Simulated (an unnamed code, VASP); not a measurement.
## AlP: VASP beside the unnamed code

Wanted: the spread between two codes on one cell, functional and k mesh. The structure shown is the end of the unnamed-code relaxation below.

Program: the unnamed code. Level of theory: plane waves, with VASP 6.6.1 beside it; PBEsol. Results are calculated unless marked as measured.

### Step 1. The structure

The structure is tetragonal, space group I-4m2 (No. 119). Conventional cell: a = 3.791 Å, b = 3.791 Å, c = 5.580 Å, α = 90.00°, β = 90.00°, γ = 90.00°. P has 4 Al at 2.35 Å nearest. Al has 4 P at 2.35 Å nearest. Farther neighbours are not listed.

### Step 2. The unnamed code: relaxation, PBEsol

The unnamed code runs on its PAW soft_1 files.

This run makes the geometry at which the two programs are then compared.

input.yaml reads:

```yaml
crystal:
  lattice:
    - [3.7906547, 0.0, 0.0]
    - [0.0, 3.7906547, 0.0]
    - [0.0, 0.0, 5.535841388]
  atoms:
    - { symbol: P, position: [0.5, 0.0, 0.75] }
    - { symbol: P, position: [0.0, 0.5, 0.25] }
    - { symbol: Al, position: [0.0, 0.0, 0.0] }
    - { symbol: Al, position: [0.5, 0.5, 0.5] }
kpoints:
  mp_grid: { grid: [7, 7, 5] }
scf:
  occupations: { method: fermi_dirac, width: 0.02 }
hamiltonian:
  xc: pbesol
  pseudopotentials: { kind: paw, paw: { folder: soft_1 }, xc_functional: pbe }
basis:
  ecutwfc: 600
output:
  forces: true
  stress: true
relax:
  f_tol: 0.005
  max_steps: 70
  cell: { stress_tol: 0.02, p_target: 0, fix: [a, b, alpha, beta, gamma] }
```

The run is started by

```
dft run input.yaml --threads 4 --pin off --max-ram 18432MiB --backend cpu --events-out ev --progress --plain --runs-dir out
```

Numbers of over 12 decimals in the logs are rounded to 6 here.

What it wrote:

```text
Engine: dft, aarch64-unknown-linux-gnu
Pseudopotentials: kind: paw
Pseudopotential: P, paw, valence charge 5, recommended cutoff 420 eV (normal), soft_1/P.paw
Pseudopotential: Al, paw, valence charge 3, recommended cutoff 420 eV (normal), soft_1/Al.paw
Functional definition: PBEsol
  exchange = pbesol_x
  correlation = pbesol_c
Crystal: 4 atoms, lattice volume = 79.545 Å³
Basis set: ecut = 600 eV, 2679 PW (Γ), exchange–correlation on 64×64×90 points (8 copies of the dense FFT grid, shifted against one another)
Bands: 12, of which v1, the nominal top of the filled ones, is band 8 counted from 1 (7 counted from 0)
Symmetry: 16 space group operations
Space group: I-4m2 (ITA 119), of the structure as read, at distance tolerance 4.3e-5 Å
k-points: 30 of 245 (time reversal used)
Non-local potential: P, projectors of the file, l = 0: 2, l = 1: 2, l = 2: 1
Non-local potential: Al, projectors of the file, l = 0: 2, l = 1: 2, l = 2: 1
PAW form: soft (Blöchl's): semilocal exchange-correlation on the pseudo side does not see the compensation charge
PAW frozen core: P, regenerated for the run's functional, and the local potential with it (the file was generated under x = pbe(κ = 0.804, μ = 0.219515), c = pbe(β = 0.066725))
PAW frozen core: Al, regenerated for the run's functional, and the local potential with it (the file was generated under x = pbe(κ = 0.804, μ = 0.219515), c = pbe(β = 0.066725))
PAW one-centre angular grid: P, 110 points (default); XC on 64 Gauss nodes
PAW one-centre angular grid: Al, 110 points (default); XC on 64 Gauss nodes
Initial density: superposition of atomic densities (chi_scale 0.1, normalization cell, long waves kept (reshape's long-wave potential 0.00 eV rms))
Initial wavefunctions: pseudopotential atomic-orbital guess
Functional: x = pbesol(κ = 0.804, μ = 0.123457), c = pbesol(β = 0.046)
SCF iter   1: F=—  HF=-2532.090773 eV  |F-HF|=—  |Δ(HF+E_count)|=         —  Δρ=4.50e-2  dr2=2.01e0  ethr=3.10e-3  ⟨swp⟩=8.0  Hψ=3018  notcnv=0
preconditioner: auto → none  [insulator: Δε(μ)=2.054 eV  Ē_g=8.819 eV  σ=0.020 eV  W_gap=1.00  n_scr=14 (ndim 8)  ℏωp=16.7 eV  f_vac=0.000  D(μ)=0.00/eV (n_scr^D=0)  ε∞_Penn≈4.6]
SCF iter   2: F=—  HF=-2531.497302 eV  |F-HF|=—  |Δ(HF+E_count)|=   5.93e-1  Δρ=1.84e-2  dr2=1.83e-1  ethr=3.10e-3  ⟨swp⟩=3.0  Hψ=1059  notcnv=0
SCF iter   3: F=—  HF=-2531.448402 eV  |F-HF|=—  |Δ(HF+E_count)|=   4.89e-2  Δρ=5.83e-3  dr2=2.13e-2  ethr=1.14e-3  ⟨swp⟩=1.7  Hψ=398  notcnv=0
SCF iter   4: F=—  HF=-2531.442802 eV  |F-HF|=—  |Δ(HF+E_count)|=   5.60e-3  Δρ=4.39e-4  dr2=1.33e-4  ethr=1.33e-4  ⟨swp⟩=2.9  Hψ=655  notcnv=0
SCF iter   5: F=—  HF=-2531.442822 eV  |F-HF|=—  |Δ(HF+E_count)|=   2.04e-5  Δρ=6.11e-5  dr2=1.26e-6  ethr=8.30e-7  ⟨swp⟩=2.4  Hψ=594  notcnv=0
SCF iter   6: F=—  HF=-2531.442829 eV  |F-HF|=—  |Δ(HF+E_count)|=   7.11e-6  Δρ=4.65e-6  dr2=2.09e-8  ethr=6.25e-10  ⟨swp⟩=6.0  Hψ=1470  notcnv=0
SCF iter   7: F=-2531.442829 eV  HF=-2531.442829 eV  |F-HF|=1.05e-10  |Δ(HF+E_count)|=   3.36e-9  Δρ=4.80e-7  dr2=9.21e-11  ethr=1.31e-10  ⟨swp⟩=2.6  Hψ=1332  notcnv=0
SCF 1 converged in 7 iterations: F = -2531.442829 eV  dr2 = 9.21e-11
  greatest PAW one-centre occupation: 0.771 electrons in one spin orbital (limit 2), on the P atom at site 1 (counted from 0), in its partial waves of l = 0
relax step   1: F+E_penalty+E_count = -2531.44282936 eV  Δ(F+E_penalty+E_count) = +0.000e0 eV  max|allowed force component| = 1.214e-16 eV/Å  Δτ_max = 0.0000 Å  P = +2.588 GPa  Ω = 79.545 Å³  fix = [a, b, alpha, beta, gamma]  reactions: a +3.300, b +3.300 GPa  (7 SCF iters, dr2 threshold 1.00e-7 eV, accepted)
[...]
relax step   2: F+E_penalty+E_count = -2531.44504597 eV  Δ(F+E_penalty+E_count) = -2.217e-3 eV  max|allowed force component| = 6.939e-17 eV/Å  Δτ_max = 0.0000 Å  P = +1.945 GPa  Ω = 80.064 Å³  energy of the carried Pulay correction = -5.058e-6 eV  fix = [a, b, alpha, beta, gamma]  reactions: a +2.814, b +2.814 GPa  (4 SCF iters, dr2 threshold 4.00e-7 eV, accepted)
[...]
relax step   3: F+E_penalty+E_count = -2531.44511685 eV  Δ(F+E_penalty+E_count) = -7.087e-5 eV  max|allowed force component| = 2.168e-17 eV/Å  Δτ_max = 0.0000 Å  P = +1.809 GPa  Ω = 80.175 Å³  energy of the carried Pulay correction = -6.135e-6 eV  fix = [a, b, alpha, beta, gamma]  reactions: a +2.713, b +2.713 GPa  (4 SCF iters, dr2 threshold 1.05e-7 eV, accepted)
[...]
relax step   4: F+E_penalty+E_count = -2531.44512319 eV  Δ(F+E_penalty+E_count) = -6.344e-6 eV  max|allowed force component| = 4.510e-17 eV/Å  Δτ_max = 0.0000 Å  P = +1.809 GPa  Ω = 80.175 Å³  fix = [a, b, alpha, beta, gamma]  reactions: a +2.713, b +2.713 GPa  stress off target by 2.10e-3 GPa on what of the cell is left free  SCF on the basis re-selected at this cell (its energy is not comparable with the rows above)  (5 SCF iters)
basis re-selected at this cell: Δ(F+E_penalty+E_count) = -6.344e-6 eV, ΔP = +0.000 GPa vs the last step (what re-selecting the basis moved, of the pressure what is left beyond the Pulay correction that the steps carried, after the strain that the cell walked since its last selection, with what the two solves' SCF thresholds leave and, on support functions, any second-order correction that the steps lacked; it is no m [...]
SCF converged after 5 iterations
Free energy (F): -2531.445123 eV
Harris-Foulkes:  -2531.445123 eV  (|F-HF|=1.36e-12)
Internal energy: -2531.445123 eV  (E = F + TS)
E sigma→0 (E₀):  -2531.445123 eV
Fermi energy:    5.903247 eV
--- Per-component energies (eV) ---
  E_band       = 10.103797
  E_kinetic    = 184.756559
  E_local      = -153.811341  (includes V_loc(G=0)·N_el)
  E_nonlocal   = 85.921932
  E_hartree    = 48.771639
  E_xc         = -219.895452
  E_vxc        = -181.764706  (∫ρ·V_xc dr)
  E_paw        = -2000.275307  (= ΣΔE_a)
  E_vpaw       = -22.541921  (= ΣTr[D̂ρ^β])
  E_aug_tail   = 0.000002  (compensation charges beyond the density's cutoff)
  E_ewald      = -477.043626
  E_core_change = 0.130470  (= ΣΔE_core)
  E_smearing   = -0.000000  (= −TS)
  E_closure    = -0.000000  (closes the sum)
  Σ components = -2531.445123   (vs F -2531.445123, Δ=0.00e0)
--- Forces (eV/Å), atoms counted from 1 ---
  atom   1  P      0.00000000     0.00000000     0.00000000
  atom   2  P     -0.00000000     0.00000000     0.00000000
  atom   3  Al     0.00000000    -0.00000000    -0.00000000
  atom   4  Al     0.00000000    -0.00000000    -0.00000000
  max |Σ_I F_I| component: 1.73e-17 eV/Å
--- Stress (GPa, compression-positive) ---
        2.713194       0.000000      -0.000000
        0.000000       2.713194      -0.000000
       -0.000000      -0.000000       0.002096
  P = ⅓ Tr σ = 1.8095 GPa (18.095 kbar)
--- Relaxed structure (3 steps of the walk, 3 accepted, 1 SCFs on fresh bases) ---
  F+E_penalty+E_count = -2531.44512319 eV   max|allowed force component| = 4.510e-17 eV/Å   (the final SCF, on the basis selected at the relaxed cell)
  cell:  # Å, volume = 80.1753 Å³
    - [3.7906547, 0, 0]
    - [0, 3.7906547, 0]
    - [0, 0, 5.579717]
  atoms:
    - { symbol: P, position: [0.5, 0, 0.75] }
    - { symbol: P, position: [0, 0.5, 0.25] }
    - { symbol: Al, position: [0, 0, 0] }
    - { symbol: Al, position: [0.5, 0.5, 0.5] }
```

Together with a second run for the bands (not shown), it took 8.8 s on 4 threads of Arm Neoverse V1, shared host.

In the SCF lines HF is the Harris–Foulkes energy and dr2 the Hartree energy of the density residual, in eV; the loop may stop once dr2 is under the threshold and the program's other checks hold. Hψ counts applications of the Hamiltonian.

### Step 3. VASP: single point, PBEsol, pair 1

The same cell, functional, mesh and smearing now go to VASP, with its own data sets.

Lines of VASP's logs that name or quote its potential files are left out.

INCAR reads:

```
SYSTEM = AlP
PREC = Accurate
ENCUT = 500
EDIFF = 1E-06
NELM = 120
ISMEAR = -1
SIGMA = 0.02
LREAL = .FALSE.
ALGO = Normal
GGA = PS
NBANDS = 14
LORBIT = 11
LWAVE = .FALSE.
LCHARG = .FALSE.
ISIF = 2
LASPH = .TRUE.
GGA_COMPAT = .FALSE.
EFERMI = MIDGAP
```

POSCAR reads:

```
AlP
1.0
    3.7906547000      0.0000000000      0.0000000000
    0.0000000000      3.7906547000      0.0000000000
    0.0000000000      0.0000000000      5.5797170457
P Al
2 2
Direct
    0.5000000000      0.0000000000      0.7500000000
    0.0000000000      0.5000000000      0.2500000000
    0.0000000000      0.0000000000      0.0000000000
    0.5000000000      0.5000000000      0.5000000000
```

KPOINTS reads:

```
Automatic mesh
0
Gamma
7 7 5
0 0 0
```

Potentials, in the order of the species: P and Al (PBE family, release 64).

The run is started by

```
mpirun -np 1 vasp_std
```

What it wrote:

```text
[banner, memory and clock lines left out]
running    1 mpi-ranks, on    1 nodes
 distrk:  each k-point on    1 cores,    1 groups
 distr:  one band on    1 cores,    1 groups

 POSCAR found type information on POSCAR P Al
 POSCAR found :  2 types and       4 ions
|                                                                             |
|               ----> ADVICE to this user running VASP <----                  |
|                                                                             |
|     You enforced a specific xc type in the INCAR file but a different       |
|     [... a line on the potential file left out ...]
|     I HOPE YOU KNOW WHAT YOU ARE DOING!                                     |
|                                                                             |

 LDA part: xc-table for (Slater+PW92), standard interpolation
 POSCAR, INCAR and KPOINTS ok, starting setup
 FFT: planning ... GRIDC
 FFT: planning ... GRID_SOFT
 FFT: planning ... GRID
 WAVECAR not read
 entering main loop
       N       E                     dE             d eps       ncg     rms          rms(c)
DAV:   1     0.356542352027E+02    0.35654E+02   -0.57459E+03   840   0.877E+02
DAV:   2    -0.197278751412E+02   -0.55382E+02   -0.50711E+02  1180   0.137E+02
DAV:   3    -0.226726255729E+02   -0.29448E+01   -0.29293E+01  1110   0.318E+01
DAV:   4    -0.227111563075E+02   -0.38531E-01   -0.38503E-01  1002   0.465E+00
DAV:   5    -0.227120032867E+02   -0.84698E-03   -0.84693E-03  1122   0.677E-01    0.629E+00
DAV:   6    -0.220789089994E+02    0.63309E+00   -0.88950E-01   942   0.441E+00    0.392E+00
DAV:   7    -0.219672260208E+02    0.11168E+00   -0.37480E-01  1068   0.293E+00    0.167E+00
DAV:   8    -0.219624883773E+02    0.47376E-02   -0.29792E-02   948   0.958E-01    0.238E-01
DAV:   9    -0.219621959385E+02    0.29244E-03   -0.15422E-03  1032   0.242E-01    0.797E-02
DAV:  10    -0.219622894864E+02   -0.93548E-04   -0.14805E-04  1036   0.792E-02    0.169E-02
DAV:  11    -0.219622895812E+02   -0.94795E-07   -0.22958E-05  1064   0.253E-02    0.207E-02
DAV:  12    -0.219622894733E+02    0.10788E-06   -0.78047E-06  1020   0.140E-02
   1 F= -.21962289E+02 E0= -.21962289E+02  d E =-.217840E-16
```

From OUTCAR (step 3):

```text
ion  position               nearest neighbor table
   1  0.500  0.000  0.750-   3 2.35   4 2.35   4 2.35   3 2.35
   2  0.000  0.500  0.250-   3 2.35   4 2.35   3 2.35   4 2.35
   3  0.000  0.000  0.000-   1 2.35   2 2.35   2 2.35   1 2.35
   4  0.500  0.500  0.500-   1 2.35   2 2.35   1 2.35   2 2.35

  LATTYP: Found a simple tetragonal cell.
 ALAT       =     3.7906547000
 C/A-ratio  =     1.4719665829

 Subroutine GETGRP returns: Found  8 space group operations
 (whereof  8 operations were pure point group operations)

The static configuration has the point symmetry D_2d.

 Found     30 irreducible k-points:

   k-points           NKPTS =     30   k-points in BZ     NKDIM =     30   number of bands    NBANDS=     14

   dimension x,y,z NGX =    28 NGY =   28 NGZ =   42
   dimension x,y,z NGXF=    56 NGYF=   56 NGZF=   84

   ENCUT  =  500.0 eV  36.75 Ry    6.06 a.u.   6.91  6.91 10.17*2*pi/ulx,y,z

   NELECT =      16.0000    total number of electrons

 k-points in reciprocal lattice and weights: Automatic mesh
   0.00000000  0.00000000  0.00000000       0.004
   0.14285714  0.00000000  0.00000000       0.016
   0.28571429  0.00000000  0.00000000       0.016
   0.42857143  0.00000000  0.00000000       0.016
   0.14285714  0.14285714  0.00000000       0.016
   0.28571429  0.14285714  0.00000000       0.033
   0.42857143  0.14285714  0.00000000       0.033
   0.28571429  0.28571429  0.00000000       0.016
   0.42857143  0.28571429  0.00000000       0.033
[...]
0.42857143  0.28571429  0.40000000       0.065
   0.42857143  0.42857143  0.40000000       0.033

 average (electrostatic) potential at core
       1 -82.3656       2 -82.3656       3 -74.6059       4 -74.6059

 E-fermi :   5.4517

 k-point     1 :       0.0000    0.0000    0.0000
  band No.  band energies     occupation
    ...
      4       2.7157      2.00000
      5       2.7157      2.00000
      6       4.5419      2.00000
      7       4.7458      2.00000
      8       4.7458      2.00000
      9       6.2336      0.00000
     10       7.2812      0.00000
     11       7.9923      0.00000
     12       9.2025      0.00000
     13       9.2025      0.00000
    ...

 k-point     2 :       0.1429    0.0000    0.0000
  band No.  band energies     occupation
    ...
      4       1.8957      2.00000
      5       2.8447      2.00000
      6       3.6847      2.00000
      7       4.1840      2.00000
      8       4.7259      2.00000
      9       6.7305      0.00000
     10       8.2977      0.00000
     11       8.5972      0.00000
     12       9.1205      0.00000
     13       9.3563      0.00000
    ...

 k-point     3 :       0.2857    0.0000    0.0000
  band No.  band energies     occupation
    ...
      4       1.0055      2.00000
      5       2.0409      2.00000
      6       3.2091      2.00000
      7       3.2538      2.00000
      8       4.5992      2.00000
      9       7.3509      0.00000
     10       9.1130      0.00000
     11       9.2899      0.00000
     12       9.7978      0.00000
     13      10.6514      0.00000
    ...

  Total        1.3784200      1.3784200      0.0228972      0.0000000      0.0000000     -0.0000000
  in kB       27.5455546     27.5455546      0.4575649      0.0000000      0.0000000     -0.0000000
  external PRESSURE =      18.5162247 kB  Pullay stress =       0.0000000 kB

  energy-cutoff  :      500.00
  volume of cell :       80.18
      direct lattice vectors                 reciprocal lattice vectors
     3.790654700  0.000000000  0.000000000     0.263806672  0.000000000  0.000000000
     0.000000000  3.790654700  0.000000000     0.000000000  0.263806672  0.000000000
     0.000000000  0.000000000  5.579717046     0.000000000  0.000000000  0.179220558

 POSITION                                       TOTAL-FORCE (eV/Angst)
 -----------------------------------------------------------------------------------
      1.89533      0.00000      4.18479        -0.000000      0.000000     -0.000000
      0.00000      1.89533      1.39493        -0.000000      0.000000      0.000000
      0.00000      0.00000      0.00000         0.000000     -0.000000     -0.000000
      1.89533      1.89533      2.78986         0.000000     -0.000000     -0.000000
 -----------------------------------------------------------------------------------
    total drift:                               -0.000000     -0.000000     -0.000000

  FREE ENERGIE OF THE ION-ELECTRON SYSTEM (eV)
  ---------------------------------------------------
  free  energy   TOTEN  =       -21.9622894733 eV

  energy  without entropy=      -21.9622894733  energy(sigma->0) =      -21.96228947

 total charge
# of ion       s       p       d       tot
------------------------------------------
    1        1.008   1.594   0.000   2.602
    2        1.008   1.594   0.000   2.602
    3        0.396   0.391   0.000   0.787
    4        0.396   0.391   0.000   0.787
--------------------------------------------------
tot          2.808   3.970   0.000   6.779

[... 3 further parts left out ...]
```

The run ends at a pressure of 1.85 GPa.

### Step 4. Side by side

Known differences besides the potentials themselves: the cutoff is 600 eV in the unnamed code and 500 eV in VASP; the unnamed code makes its cores anew for this functional, VASP keeps those of its PBE data sets; the unnamed code's pressure holds a Pulay correction, VASP's none. Total energies have different zeros and are not compared.

Compared:

| quantity | unnamed code | VASP | difference |
| --- | --- | --- | --- |
| pressure (GPa) | 1.81 | 1.85 | -0.04 |
| gap on the k mesh (eV) | 1.414 | 1.412 | +0.002 |

A gap on the mesh is an upper bound, since the band edges may lie between its points.

### Step 5. The unnamed code: relaxation, PBEsol

This run makes the geometry at which the two programs are then compared. The cell compared in this pair holds 81.02 Å³, against 80.18 Å³ for the pair before.

The structure compared here is the end of the unnamed-code relaxation.

Changes to input.yaml since step 2:

```diff
@@ -2,5 +2,5 @@
   lattice:
-    - [3.7906547, 0.0, 0.0]
-    - [0.0, 3.7906547, 0.0]
-    - [0.0, 0.0, 5.535841388]
+    - [3.82933485, 0.0, 0.0]
+    - [0.0, 3.82933485, 0.0]
+    - [0.0, 0.0, 5.503020194]
   atoms:
@@ -22,2 +22,6 @@
   stress: true
+  write_density: true
+  write_potential: true
+  elf: true
+  volumetric_format: npy
 relax:
```

The run is started by

```
dft run input.yaml --threads 4 --pin off --max-ram 18432MiB --backend cpu --events-out ev --progress --plain --runs-dir out
```

What it wrote:

```text
[...]
Crystal: 4 atoms, lattice volume = 80.695 Å³
Basis set: ecut = 600 eV, 2741 PW (Γ), exchange–correlation on 64×64×90 points (8 copies of the dense FFT grid, shifted against one another)
Bands: 12, of which v1, the nominal top of the filled ones, is band 8 counted from 1 (7 counted from 0)
Symmetry: 16 space group operations
[...]
k-points: 30 of 245 (time reversal used)
[...]
k-point 29: bands = [... 4 lower, 1.5810, 1.8500, 2.5540, 2.7489, 8.2513, 8.7382, 9.8829, 10.3468]
--- Relaxed structure (3 steps of the walk, 3 accepted, 1 SCFs on fresh bases) ---
[...]
cell:  # Å, volume = 81.0197 Å³
    - [3.82933485, 0, 0]
    - [0, 3.82933485, 0]
    - [0, 0, 5.525149]
  atoms:
    - { symbol: P, position: [0.5, 0, 0.75] }
    - { symbol: P, position: [0, 0.5, 0.25] }
    - { symbol: Al, position: [0, 0, 0] }
    - { symbol: Al, position: [0.5, 0.5, 0.5] }
[key lines of the parts left out:]
SCF converged after 6 iterations
Free energy (F): -2531.465691 eV
Fermi energy:    5.797262 eV
P = ⅓ Tr σ = 0.8866 GPa (8.866 kbar)
```

Together with a second run for the bands (not shown), it took 9 s on 4 threads of Arm Neoverse V1, shared host.

[end of part 1 of 2]

[Lines on the potential files, build, host, timing and source positions are cut from VASP's logs without a mark.]

[Logs are printed without paths, hosts, clocks, repeated set-up lines and the standing remarks that a program may print on its own settings, such as how far it seeks lower states.]

[Hosts, paths, dates, database ids (printed as entryN), source tags and the programs' standing remarks are cut or masked in the printed files.]

[VASP runs that did not converge can be left out without a line of their own.]
